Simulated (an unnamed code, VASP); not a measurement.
# SiGe: VASP beside the unnamed code

One calculation is typed for both programs; each brings its own data sets. How far apart do they land? The cell is generated by rule, not measured, and may not be a known phase. The cell is taken from a series of runs on this material, whose earlier steps may have relaxed, scaled, displaced or heated it; both programs get it as it stands.

Program: the unnamed code. Level of theory: plane waves, with VASP 6.6.1 beside it; LDA. Results are calculated unless marked as measured.

The structure was built from a prototype and need not be the compound's stable phase.

**1. The starting structure**

Symmetry: R-3m, No. 166, trigonal system. The conventional cell has a = 4.503 Å, b = 4.503 Å, c = 22.059 Å, α = 90.00°, β = 90.00°, γ = 120.00°. Nearest to Ge lie 8 Si at 2.74 to 2.83 Å. Nearest to Ge lie 8 Si at 2.69 to 2.78 Å. Si has 8 Ge at 2.69 to 2.83 Å nearest. Si has 8 Ge at 2.69 to 2.74 Å nearest. Nearest to Si lie 8 Ge at 2.78 to 2.83 Å. Farther neighbours are not listed.

**2. The unnamed code: single point, LDA, pair 1**

The unnamed code runs on its default PAW (the set named soft_2) files.

A single point takes one fixed geometry, so differences don't come from the geometry; what else differs is listed under the comparison.

Input file input.yaml:

```yaml
crystal:
  lattice:
    - [-3.1839675854, 0.0, 3.1839675854]
    - [-3.1839675854, 3.1839675854, 0.0]
    - [-6.3679351708, -3.1839675854, -3.1839675854]
  atoms:
    - { symbol: Ge, position: [0.2530689295, 0.2530689295, 0.2407932116] }
    - { symbol: Ge, position: [-0.0030689295, -0.0030689295, 0.0092067884] }
    - { symbol: Ge, position: [0.7469310705, 0.7469310705, 0.7592067884] }
    - { symbol: Ge, position: [0.5030689295, 0.5030689295, 0.4907932116] }
    - { symbol: Si, position: [0.8686534343, 0.8686534343, 0.3940396971] }
    - { symbol: Si, position: [0.625, 0.625, 0.125] }
    - { symbol: Si, position: [0.3813465657, 0.3813465657, 0.8559603029] }
    - { symbol: Si, position: [0.125, 0.125, 0.625] }
kpoints:
  mp_grid: { grid: [9, 9, 8] }
hamiltonian:
  xc: lda
scf:
  occupations: { method: methfessel_paxton, width: 0.15 }
output:
  forces: true
  stress: true
  eigenvalues: true
```

Command:

```sh
dft run input.yaml --threads 4 --pin off --max-ram 7168MiB --backend cpu --events-out ev --progress --plain --runs-dir out
```

Numbers of over 12 decimals in the logs are rounded to 6 here.

The program printed:

```text
Warning: crystal.symmetry: narrowed to the stabiliser of the k-point mesh — unitary ops 12 → 4; excluded 8 operations that carry a point of the 9×9×8 mesh (shift [0, 0, 0]) off the mesh (the run samples exactly the mesh kpoints.mp_grid names, as under crystal.symmetry.detect: false, and its converged state has the mesh's symmetry, not the crystal's; ε∞, the Born charges and the force constants of a linear response (`dielectric:` by the response, `phonons.method: dfpt`) are averaged over those of the crystal's operations that the state keeps within a tolerance, where `mesh_tensors`, `unaveraged_element` or `gamma_mean_max_change_ev_ang2` stands beside them; [rest of the remark cut]
Engine: dft, aarch64-unknown-linux-gnu
Pseudopotentials: kind: paw
Pseudopotential: Ge, paw, valence charge 14, recommended cutoff 420 eV (normal), Ge.paw
Pseudopotential: Si, paw, valence charge 4, recommended cutoff 420 eV (normal), Si.paw
Functional definition: SPW92
  exchange = slater_x
  correlation = pw_c
Crystal: 8 atoms, lattice volume = 129.112 Å³
Basis set: ecut = 420 eV, 2503 PW (Γ)
Bands: 44, of which v1, the nominal top of the filled ones, is band 36 counted from 1 (35 counted from 0)
Symmetry: 4 space group operations
k-points: 185 of 648
Non-local potential: Ge, projectors of the file, l = 0: 2, l = 1: 2, l = 2: 3, l = 3: 1
Non-local potential: Si, projectors of the file, l = 0: 2, l = 1: 2, l = 2: 2
PAW form: soft (Blöchl's): semilocal exchange-correlation on the pseudo side does not see the compensation charge
PAW frozen core: Ge, regenerated for the run's functional, and the local potential with it (the file was generated under x = pbe(κ = 0.804, μ = 0.219515), c = pbe(β = 0.066725))
PAW frozen core: Si, regenerated for the run's functional, and the local potential with it (the file was generated under x = pbe(κ = 0.804, μ = 0.219515), c = pbe(β = 0.066725))
PAW one-centre angular grid: Ge, 590 points (default); XC on 64 Gauss nodes
PAW one-centre angular grid: Si, 110 points (default); XC on 64 Gauss nodes
Initial density: superposition of atomic densities (neutral atoms: chi_scale 0, normalization atom), corrected by the library's trained network
Initial wavefunctions: pseudopotential atomic-orbital guess
Functional: x = slater, c = lda
SCF iter   1: F=—  HF=-19294.045614 eV  |F-HF|=—  |Δ(HF+E_count)|=         —  Δρ=4.95e-3  dr2=2.68e-2  ethr=1.77e-3  ⟨swp⟩=6.8  Hψ=31601  notcnv=0
preconditioner: auto → Kerker (q_TF=auto, 2.475 Å⁻¹)  [metal: Δε(μ)=0.011 eV  Ē_g=18.434 eV  σ=0.150 eV  W_gap=0.06  n_scr=28 (ndim 8)  ℏωp=27.7 eV  f_vac=0.000  D(μ)=2.60/eV (n_scr^D=16)]
SCF iter   2: F=—  HF=-19294.035670 eV  |F-HF|=—  |Δ(HF+E_count)|=   9.94e-3  S|Δr|=    0.00e0  Δρ=3.07e-3  dr2=1.06e-2  ethr=3.72e-5  ⟨swp⟩=1.0  Hψ=9620  notcnv=0  defer=1
SCF iter   3: F=—  HF=-19294.031800 eV  |F-HF|=—  |Δ(HF+E_count)|=   3.87e-3  S|Δr|=    0.00e0  Δρ=9.08e-4  dr2=5.24e-4  ethr=1.47e-5  ⟨swp⟩=2.0  Hψ=14467  notcnv=0  defer=1
SCF iter   4: F=—  HF=-19294.031318 eV  |F-HF|=—  |Δ(HF+E_count)|=   4.81e-4  S|Δr|=    0.00e0  Δρ=4.61e-4  dr2=1.57e-4  ethr=7.28e-7  ⟨swp⟩=2.0  Hψ=11585  notcnv=0  defer=1
SCF iter   5: F=—  HF=-19294.031217 eV  |F-HF|=—  |Δ(HF+E_count)|=   1.02e-4  S|Δr|=    0.00e0  Δρ=1.35e-4  dr2=1.27e-5  ethr=2.18e-7  ⟨swp⟩=2.5  Hψ=13571  notcnv=0  defer=1
SCF iter   6: F=—  HF=-19294.031207 eV  |F-HF|=—  |Δ(HF+E_count)|=   9.87e-6  S|Δr|=    0.00e0  Δρ=9.60e-6  dr2=8.85e-8  ethr=1.39e-10  ⟨swp⟩=7.3  Hψ=40259  notcnv=0
SCF iter   7: F=-19294.031207 eV  HF=-19294.031207 eV  |F-HF|=5.37e-8  |Δ(HF+E_count)|=   5.39e-8  S|Δr|=    0.00e0  Δρ=3.65e-6  dr2=1.35e-8  ethr=1.23e-10  ⟨swp⟩=4.1  Hψ=26920  notcnv=0
SCF 1 converged in 7 iterations: F = -19294.031207 eV  dr2 = 1.35e-8
  greatest PAW one-centre occupation: 0.998 electrons in one spin orbital (limit 2), on the Ge atom at site 1 (counted from 0), in its partial waves of l = 2
SCF converged after 7 iterations
Stability not checked: this state was not tested for a lower state beside it, because cold or Methfessel-Paxton smearing, or corrected tetrahedra, fill the levels in a way that the test cannot read (fill_not_monotonic; see scf.lower_state_search)
Free energy (F): -19294.031207 eV
Harris-Foulkes:  -19294.031207 eV  (|F-HF|=5.37e-8)
Internal energy: -19294.033100 eV  (E = F + TS)
E sigma→0 (E₀):  -19294.031680 eV
Entropy (-TS):   0.001893 eV (0.237 meV/atom)
Fermi energy:    11.036155 eV
--- Per-component energies (eV) ---
  E_band       = -366.493703
  E_kinetic    = 609.467551
  E_local      = -9400.919931  (includes V_loc(G=0)·N_el)
  E_nonlocal   = 1783.774992
  E_hartree    = 4176.327682
  E_xc         = -526.014563
  E_vxc        = -456.135318  (∫ρ·V_xc dr)
  E_paw        = -9695.273540  (= ΣΔE_a)
  E_vpaw       = -1255.332928  (= ΣTr[D̂ρ^β])
  E_aug_tail   = 0.000983  (compensation charges beyond the density's cutoff)
  E_ewald      = -6249.366902
  E_core_change = 7.970628  (= ΣΔE_core)
  E_smearing   = 0.001893  (= −TS)
  E_closure    = 0.000000  (closes the sum)
  Σ components = -19294.031207   (vs F -19294.031207, Δ=0.00e0)
--- Forces (eV/Å), atoms counted from 1 ---
  atom   1  Ge     0.09832467     0.09895077     0.09895077
  atom   2  Ge    -0.09832467    -0.09895077    -0.09895077
  atom   3  Ge    -0.06214383    -0.06075987    -0.06075987
  atom   4  Ge     0.06214383     0.06075987     0.06075987
  atom   5  Si    -0.07625188    -0.07763103    -0.07763103
  atom   6  Si     0.00000000     0.00000000     0.00000000
  atom   7  Si     0.07625188     0.07763103     0.07763103
  atom   8  Si     0.00000000     0.00000000     0.00000000
  max |Σ_I F_I| component: 1.06e-22 eV/Å
--- Stress (GPa, compression-positive) ---
       -0.053996      -0.701214      -0.701214
       -0.701214       0.282660      -0.484446
       -0.701214      -0.484446       0.282660
  P = ⅓ Tr σ = 0.1704 GPa (1.704 kbar)
--- Band table (eV; the first three rows and the last of 185) ---
  k-point 0: bands = [... 32 lower, 8.5631, 8.5632, 8.9143, 8.9155, 8.9478, 10.3522, 10.5650, 10.5759, ... 4 higher]
  k-point 1: bands = [... 32 lower, 8.3123, 8.3127, 9.2540, 9.2548, 9.6239, 9.8681, 10.4238, 10.4248, ... 4 higher]
  k-point 2: bands = [... 32 lower, 8.3131, 8.3720, 8.8803, 9.7964, 9.7971, 10.0499, 10.0507, 11.0949, ... 4 higher]
  k-point 184: bands = [... 32 lower, 8.8984, 9.0893, 11.8038, 12.1342, 12.2689, 12.2913, 12.4533, 12.5268, ... 4 higher]
```

Run time: 17 s. Hardware: 4 threads of Arm Neoverse V2, shared host.

The run ends at a pressure of 0.17 GPa, with forces up to 0.17 eV/Å.

**3. VASP: single point, LDA, pair 1**

The same cell, functional (in two slightly different forms), mesh and smearing now go to VASP, with its own data sets.

Lines of VASP's logs that name or quote its potential files are left out.

Input file INCAR:

```
SYSTEM = SiGe
PREC = Accurate
ENCUT = 500
EDIFF = 1E-06
NELM = 120
ISMEAR = 1
SIGMA = 0.15
LREAL = .FALSE.
ALGO = Normal
GGA = PW92
NBANDS = 44
LORBIT = 11
LWAVE = .FALSE.
LCHARG = .FALSE.
ISIF = 2
LASPH = .TRUE.
GGA_COMPAT = .FALSE.
KPAR = 2
```

Input file POSCAR:

```
SiGe
1.0
   -3.1839675854      0.0000000000      3.1839675854
   -3.1839675854      3.1839675854      0.0000000000
   -6.3679351708     -3.1839675854     -3.1839675854
Ge Si
4 4
Direct
    0.2530689295      0.2530689295      0.2407932117
    0.9969310705      0.9969310705      0.0092067885
    0.7469310705      0.7469310705      0.7592067885
    0.5030689295      0.5030689295      0.4907932117
    0.8686534343      0.8686534343      0.3940396972
    0.6250000000      0.6250000000      0.1250000001
    0.3813465657      0.3813465657      0.8559603030
    0.1250000000      0.1250000000      0.6250000001
```

Input file KPOINTS:

```
Automatic mesh
0
Gamma
9 9 8
0 0 0
```

PAW data sets: Ge_d and Si (LDA family, release 64).

Command:

```sh
mpirun -np 2 vasp_std
```

The program printed:

```text
[banner, memory and clock lines left out]
running    2 mpi-ranks, on    1 nodes
 distrk:  each k-point on    1 cores,    2 groups
 distr:  one band on    1 cores,    1 groups

 POSCAR found type information on POSCAR GeSi
 POSCAR found :  2 types and       8 ions
|                                                                             |
|               ----> ADVICE to this user running VASP <----                  |
|                                                                             |
|     You enforced a specific xc type in the INCAR file but a different       |
|     [... a line on the potential file left out ...]
|     I HOPE YOU KNOW WHAT YOU ARE DOING!                                     |
|                                                                             |

 LDA part: xc-table for (Slater(with rela. corr.)+PW92), standard interpolation
|                                                                             |
|           W    W    AA    RRRRR   N    N  II  N    N   GGGG   !!!           |
|           W    W   A  A   R    R  NN   N  II  NN   N  G    G  !!!           |
|           W    W  A    A  R    R  N N  N  II  N N  N  G       !!!           |
|           W WW W  AAAAAA  RRRRR   N  N N  II  N  N N  G  GGG   !            |
|           WW  WW  A    A  R   R   N   NN  II  N   NN  G    G                |
|           W    W  A    A  R    R  N    N  II  N    N   GGGG   !!!           |
|                                                                             |
|     Your reciprocal lattice and k-lattice belong to different lattice       |
|     classes:                                                                |
|                                                                             |
|        The reciprocal lattice is rhombohedral (trigonal),                   |
|        whereas your k-lattice is base-centered monoclinic.                  |
|                                                                             |
|     Results are often still useful ...                                      |
|                                                                             |

 POSCAR, INCAR and KPOINTS ok, starting setup
 FFT: planning ... GRIDC
 FFT: planning ... GRID_SOFT
 FFT: planning ... GRID
 WAVECAR not read
 entering main loop
       N       E                     dE             d eps       ncg     rms          rms(c)
DAV:   1     0.704563664092E+03    0.70456E+03   -0.32220E+04 19336   0.375E+03
DAV:   2     0.900816458819E+02   -0.61448E+03   -0.59837E+03 16280   0.909E+02
DAV:   3    -0.322847103684E+02   -0.12237E+03   -0.11914E+03 17900   0.215E+02
DAV:   4    -0.410681379783E+02   -0.87834E+01   -0.85060E+01 20076   0.604E+01
DAV:   5    -0.413071872400E+02   -0.23905E+00   -0.23662E+00 18768   0.105E+01    0.552E+00
DAV:   6    -0.411812948258E+02    0.12589E+00   -0.19841E-01 22816   0.466E+00    0.300E+00
DAV:   7    -0.411335204097E+02    0.47774E-01   -0.13536E-01 20228   0.287E+00    0.324E-01
DAV:   8    -0.411311699054E+02    0.23505E-02   -0.12634E-02 19748   0.111E+00    0.184E-01
DAV:   9    -0.411307063249E+02    0.46358E-03   -0.24088E-03 21104   0.582E-01    0.102E-01
DAV:  10    -0.411307025860E+02    0.37389E-05   -0.39117E-04 21204   0.237E-01    0.381E-02
DAV:  11    -0.411306991656E+02    0.34204E-05   -0.57268E-05 20716   0.655E-02    0.858E-03
DAV:  12    -0.411306981572E+02    0.10084E-05   -0.72207E-06 15704   0.283E-02    0.462E-03
DAV:  13    -0.411306982226E+02   -0.65416E-07   -0.10214E-06 10252   0.913E-03
   1 F= -.41130698E+02 E0= -.41131337E+02  d E =0.191761E-02
```

From OUTCAR (step 3):

```text
ion  position               nearest neighbor table
   1  0.253  0.253  0.241-   6 2.74   6 2.74   6 2.74   8 2.83   7 2.83   5 2.83   5 2.83   5 2.83

  LATTYP: Found a trigonal (rhomboedric) cell.
 ALAT       =     7.7990959418
 COS(alpha) =     0.8333333333

 Subroutine GETGRP returns: Found 12 space group operations
 (whereof  6 operations were pure point group operations)

The static configuration has the point symmetry C_3v.
 The point group associated with its full space group is D_3d.

 Found    185 irreducible k-points:

   k-points           NKPTS =    185   k-points in BZ     NKDIM =    185   number of bands    NBANDS=     44

   dimension x,y,z NGX =    36 NGY =   36 NGZ =   60
   dimension x,y,z NGXF=    72 NGYF=   72 NGZF=  120

   ENCUT  =  500.0 eV  36.75 Ry    6.06 a.u.   8.21  8.21 14.22*2*pi/ulx,y,z

   NELECT =      72.0000    total number of electrons

 k-points in reciprocal lattice and weights: Automatic mesh
   0.00000000  0.00000000  0.00000000       0.002
   0.11111111  0.00000000  0.00000000       0.006
   0.22222222  0.00000000  0.00000000       0.006
   0.33333333  0.00000000  0.00000000       0.006
   0.44444444  0.00000000  0.00000000       0.006
   0.11111111  0.11111111  0.00000000       0.003
   0.22222222  0.11111111  0.00000000       0.006
   0.33333333  0.11111111  0.00000000       0.006
   0.44444444  0.11111111  0.00000000       0.006
[...]
0.44444444  0.44444444  0.50000000       0.003
  -0.44444444  0.44444444  0.50000000       0.003

 average (electrostatic) potential at core
       1 -71.7083       2 -71.7083       3 -71.6203       4 -71.6203       5 -83.0288
       6 -82.9848       7 -83.0288       8 -83.1264

 E-fermi :   8.3820

 k-point     1 :       0.0000    0.0000    0.0000
  band No.  band energies     occupation
    ...
     37       6.2889      2.00000
     38       7.7257      2.00000
     39       7.9081      2.00007
     40       7.9193      2.00012
     41       7.9193      2.00012
     42      10.3795     -0.00000
     43      10.4510     -0.00000
     44      11.6489      0.00000

 k-point     2 :       0.1111    0.0000    0.0000
  band No.  band energies     occupation
    ...
     36       7.0061      2.00000
     37       7.3934      2.00000
     38       7.6815      2.00000
     39       7.8635      2.00001
     40       7.8774      2.00002
     41       9.0951     -0.00000
     42       9.6350     -0.00000
     43       9.8147     -0.00000
     44      10.9447     -0.00000

 k-point     3 :       0.2222    0.0000    0.0000
  band No.  band energies     occupation
    ...
     33       6.8860      2.00000
     34       7.3516      2.00000
     35       7.5197      2.00000
     36       7.8082      2.00000
     37       7.9986      2.00180
     38       8.4958      0.04273
     39       8.7801     -0.00113
     40       8.8798     -0.00003
     41       9.2551     -0.00000
     42      10.0076     -0.00000
    ...

  Total        0.1579307      0.1579307      0.1579307     -0.5062438     -0.5062438     -0.5062438
  in kB        1.9597979      1.9597979      1.9597979     -6.2820935     -6.2820935     -6.2820935
  external PRESSURE =       1.9597979 kB  Pullay stress =       0.0000000 kB

  energy-cutoff  :      500.00
  volume of cell :      129.11
      direct lattice vectors                 reciprocal lattice vectors
    -3.183967585  0.000000000  3.183967585    -0.078518387 -0.078518387  0.235555162
    -3.183967585  3.183967585  0.000000000    -0.078518387  0.235555162 -0.078518387
    -6.367935171 -3.183967585 -3.183967585    -0.078518387 -0.078518387 -0.078518387

 POSITION                                       TOTAL-FORCE (eV/Angst)
 -----------------------------------------------------------------------------------
     -3.14488      0.03909      0.03909         0.099294      0.099294      0.099294
     -6.40702      3.14488      3.14488        -0.099294     -0.099294     -0.099294
     -9.59099     -0.03909     -0.03909        -0.061564     -0.061564     -0.061564
     -6.32885      0.03909      0.03909         0.061564      0.061564      0.061564
     -8.04075      1.51115      1.51115        -0.078684     -0.078684     -0.078684
     -4.77595      1.59198      1.59198        -0.000000      0.000000      0.000000
     -7.87909     -1.51115     -1.51115         0.078684      0.078684      0.078684
     -4.77595     -1.59198     -1.59198        -0.000000     -0.000000      0.000000
 -----------------------------------------------------------------------------------
    total drift:                                0.000001     -0.000000     -0.000000

  FREE ENERGIE OF THE ION-ELECTRON SYSTEM (eV)
  ---------------------------------------------------
  free  energy   TOTEN  =       -41.1306982226 eV

  energy  without entropy=      -41.1326158296  energy(sigma->0) =      -41.13133742

 total charge
# of ion       s       p       d       tot
------------------------------------------
    1        1.259   0.977  10.054  12.290
    2        1.259   0.977  10.054  12.290
    3        1.235   1.051  10.063  12.349
    4        1.235   1.051  10.063  12.349
    5        0.877   0.690   0.000   1.567
    6        0.867   0.709   0.000   1.576
    7        0.877   0.690   0.000   1.567
    8        0.891   0.661   0.000   1.552
--------------------------------------------------
tot          8.499   6.807  40.234  55.540

[... 3 further parts left out ...]
```

The run ends at a pressure of 0.20 GPa, with forces up to 0.17 eV/Å.

**4. Side by side**

Known differences besides the potentials themselves: the cutoff is 420 eV in the unnamed code and 500 eV in VASP; VASP's log shows a relativistic correction to its local exchange, the unnamed code's none. Total energies have different zeros and are not compared.

Both answers:

```
      quantity  unnamed  VASP  difference
pressure (GPa)    0.17  0.20       -0.03
```

Forces (eV/Å; atoms numbered as in POSCAR):

```
atom         unnamed x, y, z            VASP x, y, z
 Ge1     0.098, 0.099, 0.099     0.099, 0.099, 0.099
 Ge2  -0.098, -0.099, -0.099  -0.099, -0.099, -0.099
 Ge3  -0.062, -0.061, -0.061  -0.062, -0.062, -0.062
 Ge4     0.062, 0.061, 0.061     0.062, 0.062, 0.062
 Si5  -0.076, -0.078, -0.078  -0.079, -0.079, -0.079
 Si6     0.000, 0.000, 0.000     0.000, 0.000, 0.000
 Si7     0.076, 0.078, 0.078     0.079, 0.079, 0.079
 Si8     0.000, 0.000, 0.000     0.000, 0.000, 0.000
```

The forces differ by 0.9 meV/Å r.m.s., which is 1.3 % of the r.m.s. force of 0.070 eV/Å (both taken over all components).

[end of part 1 of 2]

[Lines on the potential files, build, host, timing and source positions are cut from VASP's logs without a mark.]

[Logs are printed without paths, hosts, clocks, repeated set-up lines and the standing remarks that a program may print on its own settings, such as how far it seeks lower states.]

[Hosts, paths, dates, database ids (printed as entryN), source tags and the programs' standing remarks are cut or masked in the printed files.]

[VASP runs that did not converge can be left out without a line of their own.]
